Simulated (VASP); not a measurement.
All values below come from PBE GGA, VASP's PBE PAW potentials (set 64) (plane waves; VASP).

Input for VASP

File KPOINTS:
```
Automatic mesh
0
Gamma
6 6 6
0 0 0
```

POSCAR:
```
TlCl
1
    3.8400000000     0.0000000000     0.0000000000
    0.0000000000     3.8400000000     0.0000000000
    0.0000000000     0.0000000000     3.8400000000
Tl Cl
1 1
Direct
  0.0000000000   0.0000000000   0.0000000000
  0.5000000000   0.5000000000   0.5000000000
```

**INCAR**
```
! general
SYSTEM   =  TlCl
PREC     =  Accurate
ENCUT    =  400   ! plane-wave cut-off (eV)
LREAL    =  .FALSE.   ! projection in real space or not
LASPH    =  .TRUE.   ! aspherical one-centre terms
NELECT   =  19.9

! electronic loop
EDIFF    =  1E-6   ! SCF stop (eV)
NELM     =  100   ! most electronic steps
ALGO     =  Normal   ! blocked Davidson
LMAXMIX  =  4

! smearing
ISMEAR   =  0   ! Gaussian
SIGMA    =  0.05

! functional
GGA      =  PE   ! PBE

! ions
ISIF     =  2   ! forces and stress, cell fixed

! output
LWAVE    =  .FALSE.
LCHARG   =  .FALSE.
```

POTCAR, in this order: Tl_d Cl (PBE.64 set). Program: vasp_std.

Output

File OSZICAR:
```
       N       E                     dE             d eps       ncg     rms          rms(c)
DAV:   1     0.837221395303E+02    0.83722E+02   -0.81873E+03   584   0.949E+02
DAV:   2    -0.314755355137E+01   -0.86870E+02   -0.85037E+02   686   0.227E+02
DAV:   3    -0.657487844904E+01   -0.34273E+01   -0.34070E+01   614   0.411E+01
DAV:   4    -0.660020328082E+01   -0.25325E-01   -0.25324E-01   680   0.436E+00
DAV:   5    -0.660052569472E+01   -0.32241E-03   -0.32241E-03   656   0.476E-01    0.312E+00
DAV:   6    -0.626732350778E+01    0.33320E+00   -0.64854E-01   662   0.499E+00    0.200E+00
DAV:   7    -0.624322666505E+01    0.24097E-01   -0.12587E-01   590   0.190E+00    0.120E+00
DAV:   8    -0.624297645595E+01    0.25021E-03   -0.21313E-02   620   0.115E+00    0.182E-01
DAV:   9    -0.624243031831E+01    0.54614E-03   -0.26103E-03   638   0.311E-01    0.958E-02
DAV:  10    -0.624262736287E+01   -0.19704E-03   -0.56946E-04   584   0.139E-01    0.401E-02
DAV:  11    -0.624261776038E+01    0.96025E-05   -0.51570E-05   644   0.566E-02    0.791E-03
DAV:  12    -0.624261905265E+01   -0.12923E-05   -0.46273E-06   574   0.168E-02    0.375E-03
DAV:  13    -0.624261909725E+01   -0.44603E-07   -0.16576E-07   316   0.318E-03
   1 F= -.62426191E+01 E0= -.62407723E+01  d E =-.369365E-02
```

### OUTCAR
```
------------------------ aborting loop because EDIFF is reached ----------------------------------------
  FORCE on cell =-STRESS in cart. coord.  units (eV):
  Direction    XX          YY          ZZ          XY          YZ          ZX
  --------------------------------------------------------------------------------------
  Total       -0.6620729     -0.6620729     -0.6620729     -0.0000000     -0.0000000      0.0000000
  in kB      -18.7336644    -18.7336644    -18.7336644     -0.0000000     -0.0000000      0.0000000
  external PRESSURE =     -18.7336644 kB  Pullay stress =       0.0000000 kB
  volume of cell :       56.62
      direct lattice vectors                 reciprocal lattice vectors
     3.840000000  0.000000000  0.000000000     0.260416667  0.000000000  0.000000000
     0.000000000  3.840000000  0.000000000     0.000000000  0.260416667  0.000000000
     0.000000000  0.000000000  3.840000000     0.000000000  0.000000000  0.260416667
  FREE ENERGIE OF THE ION-ELECTRON SYSTEM (eV)
  ---------------------------------------------------
  free  energy   TOTEN  =        -6.2426190973 eV

  energy  without entropy=       -6.2389254449  energy(sigma->0) =       -6.24077227
```
(Selected blocks of OUTCAR.)

The cell is charged, with a uniform compensating background.

The compound is TlCl in the CsCl type structure. The cell was not relaxed at this level. The run is one of a series of settings (NELECT = 19.9 against the base run), some of them coarse on purpose.
